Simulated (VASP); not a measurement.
Here is the system:

```xyz
2
Lattice="0.0000 2.7985 2.7985 2.7985 0.0000 2.7985 2.7985 2.7985 0.0000" Properties=species:S:1:pos:R:3 pbc="T T T"
Ag     0.0000     0.0000     0.0000
Cl     2.7985     2.7735     2.7985
```

Level of theory: PBE GGA, VASP's PBE PAW potentials (set 64) (plane waves; VASP 6.6.1). Settings: 480 eV cut-off, 8×8×8 Γ-centred mesh, Gaussian smearing of 0.050 eV, potentials Ag Cl.

Estimate the energy per atom (σ→0), band gap (on the k-mesh) with the smallest direct gap where there is one.

The band gap (on the k-mesh) is 0.92 eV, the smallest direct gap (on the k-mesh) is 3.07 eV and the energy per atom (σ→0) comes out as -260.5 kJ/mol-atom.

The compound is AgCl in the rock salt structure. This cell was strained or had an atom moved on purpose.
